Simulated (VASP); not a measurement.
Level of theory: RPBE GGA, VASP's PBE PAW potentials (set 64) (plane waves; VASP 6.6.1).

VASP ran on this input.

**INCAR**
```
# general
SYSTEM=K2S
PREC  =Accurate
ENCUT =520
LREAL =F   # projection in real space or not
LASPH =T

# electronic loop
EDIFF =1E-7
NELM  =100   # most electronic steps
ALGO  =Normal   # blocked Davidson

# smearing
ISMEAR=0
SIGMA =0.05

# functional
GGA   =RP

# ions
ISIF  =2   # forces and stress, cell fixed

# output
LWAVE =F
LCHARG=F
```

POSCAR:
```
K2S
1
    0.0000000000     3.7365695431     3.7365695431
    3.7365695431     0.0000000000     3.7365695431
    3.7365695431     3.7365695431     0.0000000000
K S
2 1
Direct
  0.2500000000   0.2500000000   0.2500000000
  0.7500000000   0.7500000000   0.7500000000
  0.0000000000   0.0000000000   0.0000000000
```

KPOINTS:
```
kpoints
0
gamma
5 5 5
```

POTCAR, in this order: K_sv S (PBE.64 set). Program: vasp_std.

Output

OSZICAR:
```
       N       E                     dE             d eps       ncg     rms          rms(c)
DAV:   1     0.160405856702E+03    0.16041E+03   -0.11106E+04   320   0.128E+03
DAV:   2     0.224430214837E+01   -0.15816E+03   -0.15633E+03   360   0.343E+02
DAV:   3    -0.998729707955E+01   -0.12232E+02   -0.12214E+02   584   0.739E+01
DAV:   4    -0.102713816583E+02   -0.28408E+00   -0.28403E+00   432   0.108E+01
DAV:   5    -0.102835804840E+02   -0.12199E-01   -0.12199E-01   544   0.143E+00    0.524E+00
DAV:   6    -0.885960645093E+01    0.14240E+01   -0.41440E+00   392   0.861E+00    0.446E+00
DAV:   7    -0.878249710139E+01    0.77109E-01   -0.12625E+00   408   0.417E+00    0.380E+00
DAV:   8    -0.881067435159E+01   -0.28177E-01   -0.19622E-01   392   0.199E+00    0.620E-01
DAV:   9    -0.881856996603E+01   -0.78956E-02   -0.52764E-02   416   0.106E+00    0.530E-01
DAV:  10    -0.882775707422E+01   -0.91871E-02   -0.12439E-02   352   0.562E-01    0.235E-01
DAV:  11    -0.882978888999E+01   -0.20318E-02   -0.44366E-03   376   0.307E-01    0.718E-02
DAV:  12    -0.883052959144E+01   -0.74070E-03   -0.35400E-03   352   0.231E-01    0.115E-01
DAV:  13    -0.883048514581E+01    0.44446E-04   -0.72936E-04   448   0.904E-02    0.169E-02
DAV:  14    -0.883049069918E+01   -0.55534E-05   -0.10541E-05   408   0.207E-02    0.380E-03
DAV:  15    -0.883049297733E+01   -0.22782E-05   -0.44415E-06   376   0.104E-02    0.331E-03
DAV:  16    -0.883049326681E+01   -0.28947E-06   -0.68892E-07   336   0.368E-03    0.221E-03
DAV:  17    -0.883049335357E+01   -0.86764E-07   -0.15286E-07   328   0.179E-03
   1 F= -.88304934E+01 E0= -.88304934E+01  d E =-.392792E-18
```

OUTCAR:
```
------------------------ aborting loop because EDIFF is reached ----------------------------------------
  FORCE on cell =-STRESS in cart. coord.  units (eV):
  Direction    XX          YY          ZZ          XY          YZ          ZX
  --------------------------------------------------------------------------------------
  Total        0.7141437      0.7141437      0.7141437     -0.0000000      0.0000000      0.0000000
  in kB       10.9659676     10.9659676     10.9659676     -0.0000000      0.0000000      0.0000000
  external PRESSURE =      10.9659676 kB  Pullay stress =       0.0000000 kB
  volume of cell :      104.34
      direct lattice vectors                 reciprocal lattice vectors
     0.000000000  3.736569543  3.736569543    -0.133812577  0.133812577  0.133812577
     3.736569543  0.000000000  3.736569543     0.133812577 -0.133812577  0.133812577
     3.736569543  3.736569543  0.000000000     0.133812577  0.133812577 -0.133812577
  FREE ENERGIE OF THE ION-ELECTRON SYSTEM (eV)
  ---------------------------------------------------
  free  energy   TOTEN  =        -8.8304933536 eV

  energy  without entropy=       -8.8304933536  energy(sigma->0) =       -8.83049335
```
(Selected blocks of OUTCAR.)

The compound is K2S in the antifluorite structure. This cell is one point of a volume scan, at 0.94 of the reference volume.
